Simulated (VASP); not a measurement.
Calculation: PBE GGA with D4 dispersion, VASP's PBE PAW potentials (set 64) (plane waves; VASP).

A VASP calculation is set up with these files.

### INCAR
```
! general
SYSTEM = C
PREC   = Accurate
ENCUT  = 520
LREAL  = .FALSE.
LASPH  = .TRUE.   ! aspherical one-centre terms

! electronic loop
EDIFF  = 1E-7
NELM   = 100   ! most electronic steps
ALGO   = Normal   ! blocked Davidson

! smearing
ISMEAR = 0   ! Gaussian
SIGMA  = 0.05   ! width (eV)

! functional
GGA    = PE
IVDW   = 13

! ions
IBRION = 2
NSW    = 30   ! most ionic steps
ISIF   = 4   ! ions and shape, fixed volume
EDIFFG = -0.01

! output
LWAVE  = .FALSE.
LCHARG = .FALSE.
```

POSCAR:
```
C
1
    1.2051061990    -2.0873046816     0.0000000000
    1.2051061990     2.0873046816     0.0000000000
    0.0000000000     0.0000000000     6.4791693054
C
4
Direct
  0.0000000000   0.0000000000   0.2500000000
  0.0000000000   0.0000000000   0.7500000000
  0.3333330000   0.6666670000   0.2500000000
  0.6666670000   0.3333330000   0.7500000000
```

### KPOINTS
```
Automatic mesh
0
Gamma
10 10 4
0 0 0
```

POTCAR, in this order: C (PBE.64 set). Program: vasp_std.

The resulting files:

**OSZICAR**
```
       N       E                     dE             d eps       ncg     rms          rms(c)
DAV:   1     0.483514758149E+02    0.48351E+02   -0.84439E+03  1008   0.124E+03
DAV:   2    -0.357428148136E+02   -0.84094E+02   -0.76399E+02  1400   0.232E+02
DAV:   3    -0.394857675626E+02   -0.37430E+01   -0.37078E+01  1296   0.490E+01
DAV:   4    -0.395302732375E+02   -0.44506E-01   -0.44464E-01  1264   0.605E+00
DAV:   5    -0.395311262850E+02   -0.85305E-03   -0.85279E-03  1268   0.806E-01    0.973E+00
DAV:   6    -0.373408267702E+02    0.21903E+01   -0.21459E+00  1192   0.104E+01    0.570E+00
DAV:   7    -0.366546281453E+02    0.68620E+00   -0.23046E+00  1148   0.110E+01    0.160E+00
DAV:   8    -0.366633034066E+02   -0.86753E-02   -0.73552E-02  1184   0.186E+00    0.118E-01
DAV:   9    -0.366631462336E+02    0.15717E-03   -0.13470E-03  1232   0.308E-01    0.607E-02
DAV:  10    -0.366633300040E+02   -0.18377E-03   -0.24667E-04  1236   0.139E-01    0.313E-02
DAV:  11    -0.366633297458E+02    0.25815E-06   -0.29979E-06  1280   0.153E-02    0.231E-03
DAV:  12    -0.366633299144E+02   -0.16862E-06   -0.46077E-07  1272   0.602E-03    0.615E-04
DAV:  13    -0.366633299726E+02   -0.58103E-07   -0.10620E-07  1028   0.276E-03
   1 F= -.37424207E+02 E0= -.37424207E+02  d E =-.374242E+02
       N       E                     dE             d eps       ncg     rms          rms(c)
DAV:   1    -0.371247116885E+02   -0.46138E+00   -0.17852E+01  1008   0.371E+01    0.258E+00
DAV:   2    -0.368658248208E+02    0.25889E+00   -0.39673E-01  1220   0.488E+00    0.150E+00
DAV:   3    -0.367473971854E+02    0.11843E+00   -0.35329E-01  1172   0.415E+00    0.361E-01
DAV:   4    -0.367473906510E+02    0.65344E-05   -0.14252E-02  1152   0.894E-01    0.115E-01
DAV:   5    -0.367466670291E+02    0.72362E-03   -0.22288E-03  1204   0.348E-01    0.244E-02
DAV:   6    -0.367466755542E+02   -0.85251E-05   -0.55361E-05  1236   0.595E-02    0.164E-02
DAV:   7    -0.367466772297E+02   -0.16755E-05   -0.20071E-05  1188   0.348E-02    0.603E-03
DAV:   8    -0.367466771724E+02    0.57312E-07   -0.78036E-07  1248   0.789E-03
   2 F= -.37516053E+02 E0= -.37516053E+02  d E =-.918462E-01
       N       E                     dE             d eps       ncg     rms          rms(c)
DAV:   1    -0.367823309179E+02   -0.35654E-01   -0.10589E+00  1008   0.882E+00    0.619E-01
DAV:   2    -0.367662300655E+02    0.16101E-01   -0.21528E-02  1248   0.114E+00    0.361E-01
DAV:   3    -0.367587993990E+02    0.74307E-02   -0.22670E-02  1164   0.105E+00    0.922E-02
DAV:   4    -0.367587556385E+02    0.43760E-04   -0.81770E-04  1152   0.213E-01    0.361E-02
DAV:   5    -0.367587350287E+02    0.20610E-04   -0.61069E-05  1232   0.682E-02    0.557E-03
DAV:   6    -0.367587361716E+02   -0.11429E-05   -0.25454E-06  1248   0.121E-02    0.452E-03
DAV:   7    -0.367587365982E+02   -0.42665E-06   -0.15506E-06  1192   0.986E-03    0.909E-04
DAV:   8    -0.367587366343E+02   -0.36062E-07   -0.43497E-08   784   0.195E-03
   3 F= -.37526291E+02 E0= -.37526291E+02  d E =-.102084E+00
```

### OUTCAR
```
------------------------ aborting loop because EDIFF is reached ----------------------------------------
  Edisp (eV):   -0.76755
  FORCE on cell =-STRESS in cart. coord.  units (eV):
  Direction    XX          YY          ZZ          XY          YZ          ZX
  --------------------------------------------------------------------------------------
  Total       0.73668     0.73668     0.74248     0.00000     0.00000     0.00000
  in kB      36.21018    36.21016    36.49495     0.00000     0.00000     0.00000
  external pressure =       36.31 kB  Pullay stress =        0.00 kB
  volume of cell :       32.60
      direct lattice vectors                 reciprocal lattice vectors
     1.226802324 -2.124883410  0.000000000     0.407563623 -0.235307028 -0.000000000
     1.226802324  2.124883410  0.000000000     0.407563623  0.235307028  0.000000000
    -0.000000000 -0.000000000  6.252026359    -0.000000000 -0.000000000  0.159948142
 POSITION                                       TOTAL-FORCE (eV/Angst)
 -----------------------------------------------------------------------------------
     -0.00000     -0.00000      1.56301        -0.000000      0.000000      0.000000
     -0.00000     -0.00000      4.68902        -0.000000     -0.000000     -0.000000
      1.22680      0.70830      1.56301         0.000000      0.000000     -0.000000
      1.22680     -0.70830      4.68902        -0.000000     -0.000000     -0.000000
 -----------------------------------------------------------------------------------
    total drift:                               -0.000000     -0.000000      0.000000
  FREE ENERGIE OF THE ION-ELECTRON SYSTEM (eV)
  ---------------------------------------------------
  free  energy   TOTEN  =       -37.5262910415 eV

  energy  without entropy=      -37.5262910415  energy(sigma->0) =      -37.52629104

 reached required accuracy - stopping structural energy minimisation
```
(Selected blocks of OUTCAR.)

CONTCAR:
```
C
   1.00000000000000
     1.2268023238577674   -2.1248834102509733    0.0000000000000000
     1.2268023238577674    2.1248834102509733    0.0000000000000000
    -0.0000000000000000   -0.0000000000000000    6.2520263587627598
  C
     4
Direct
     0.0000000000000000    0.0000000000000000    0.2500000000000000
     0.0000000000000000    0.0000000000000000    0.7500000000000000
     0.3333330000000032    0.6666669999999968    0.2500000000000000
     0.6666669999999968    0.3333330000000032    0.7500000000000000
```

### OUTCAR
```
 val. band max:        5.0614740621   @ k =   0.3000   0.3000   0.0000

 cond. band min:       5.9817256258   @ k =   0.3000   0.3000   0.0000


 Fermi energy:         5.3160328650

 k-point     1 :       0.0000    0.0000    0.0000
  band No.  band energies     occupation
      1     -14.4472      2.00000
      2     -13.9427      2.00000
      3      -3.5299      2.00000
      4      -0.7673      2.00000
      5       2.4052      2.00000
      6       2.4053      2.00000
      7       2.4418      2.00000
      8       2.4418      2.00000
      9      10.3368      0.00000
     10      13.8152      0.00000
     11      13.8153      0.00000
     12      13.9086      0.00000

 k-point     2 :       0.1000   -0.0000    0.0000
  band No.  band energies     occupation
      1     -14.2055      2.00000
      2     -13.7077      2.00000
      3      -3.2357      2.00000
      4      -0.4980      2.00000
      5       1.4621      2.00000
      6       1.5363      2.00000
      7       1.9125      2.00000
      8       1.9725      2.00000
      9      10.6159      0.00000
     10      13.8641      0.00000
     11      14.0295      0.00000
     12      14.8164      0.00000

 k-point     3 :       0.2000   -0.0000    0.0000
  band No.  band energies     occupation
      1     -13.4841      2.00000
      2     -13.0063      2.00000
      3      -2.3619      2.00000
      4      -0.7704      2.00000
      5      -0.6275      2.00000
      6       0.2943      2.00000
      7       0.8698      2.00000
      8       0.9540      2.00000
      9      11.4551      0.00000
     10      13.6298      0.00000
     11      13.7338      0.00000
     12      14.0007      0.00000

 k-point     4 :       0.3000   -0.0000    0.0000
  band No.  band energies     occupation
      1     -12.2960      2.00000
      2     -11.8511      2.00000
      3      -3.4445      2.00000
      4      -3.2300      2.00000
      5      -0.9428      2.00000
      6      -0.1383      2.00000
...
```

The compound is C in the graphite structure. This cell is one point of a volume scan, at 0.94 of the reference volume. Symmetry was kept, so distortions that lower it aren't found. The band edges are those of the 10 × 10 × 4 mesh, which misses the K point (1/3, 1/3, 0), near which graphite's valence and conduction bands meet. The gap between them is thus an artefact of the mesh: graphite is a semimetal.
